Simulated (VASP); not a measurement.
Given:

```
TlCl
1.0
    3.83393     0.00000     0.00000
    0.00000     3.83393     0.00000
    0.00000     0.00000     3.83393
Tl Cl
1 1
Direct
  0.00000   0.00000   0.00000
  0.50000   0.50000   0.50000
```

These are r2SCAN meta-GGA, VASP's PBE PAW potentials (set 64) (plane waves; VASP) values and carry that method's errors. Numerical set-up: 400 eV cut-off, 8×8×8 Γ-centred mesh, tetrahedra with Blöchl corrections, potentials Tl_d Cl.

Unless said otherwise, spin-orbit coupling is left out, though it shifts the bands of the heavy elements here.

Task: Predict the energy per atom (σ→0), band gap (over mesh and band path) with the smallest direct gap where there is one.

Result: 
```yaml
band gap (over mesh and band path): 2.51 eV
smallest direct gap (over mesh and band path): 2.51 eV
energy per atom (σ→0): -30.774 eV/atom
```

Total energies compare only between runs with the same potentials, cut-off and functional.

The compound is TlCl in the CsCl type structure. It was relaxed first.
